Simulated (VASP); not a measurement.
Data:

```yaml
crystal:
  lattice:
    - [7.28354, 0.00000, 0.00000]
    - [0.00000, 6.82974, 0.00000]
    - [0.00000, 0.00000, 25.74896]
  atoms:
    - { symbol: Cd, position: [0.11415, 0.03149, 0.35394] }
    - { symbol: Cd, position: [0.88585, 0.53149, 0.35394] }
    - { symbol: Cd, position: [0.66701, 0.98809, 0.41588] }
    - { symbol: Cd, position: [0.33299, 0.48809, 0.41588] }
    - { symbol: Cd, position: [0.16551, 0.98929, 0.50000] }
    - { symbol: Cd, position: [0.83449, 0.48929, 0.50000] }
    - { symbol: Cd, position: [0.66701, 0.98809, 0.58412] }
    - { symbol: Cd, position: [0.33299, 0.48809, 0.58412] }
    - { symbol: Cd, position: [0.11415, 0.03149, 0.64606] }
    - { symbol: Cd, position: [0.88585, 0.53149, 0.64606] }
    - { symbol: S, position: [0.18289, 0.37609, 0.33174] }
    - { symbol: S, position: [0.81711, 0.87609, 0.33174] }
    - { symbol: S, position: [0.66922, 0.36802, 0.41805] }
    - { symbol: S, position: [0.33078, 0.86802, 0.41805] }
    - { symbol: S, position: [0.17071, 0.36833, 0.50000] }
    - { symbol: S, position: [0.82929, 0.86833, 0.50000] }
    - { symbol: S, position: [0.66922, 0.36802, 0.58195] }
    - { symbol: S, position: [0.33078, 0.86802, 0.58195] }
    - { symbol: S, position: [0.18289, 0.37609, 0.66826] }
    - { symbol: S, position: [0.81711, 0.87609, 0.66826] }
```

Calculation: PBE GGA, VASP's PBE PAW potentials (set 64) (plane waves; VASP). Settings: PREC = Normal, LREAL = Auto, 400 eV cut-off, 3×3×1 Γ-centred mesh, Gaussian smearing of 0.050 eV, potentials Cd S.

**Question.** Estimate the energy per atom (σ→0), band gap (on the k-mesh) with the smallest direct gap where there is one.

**Answer.** 
```json
{
 "band gap (on the k-mesh)": "1.71 eV",
 "smallest direct gap (on the k-mesh)": "1.71 eV",
 "energy per atom (σ→0)": "-2.974 eV/atom"
}
```

The absolute energy has meaning only against runs of the same code, potentials and settings.

The cell is a thin slab with vacuum, built from CdS (wurtzite): (110) face.
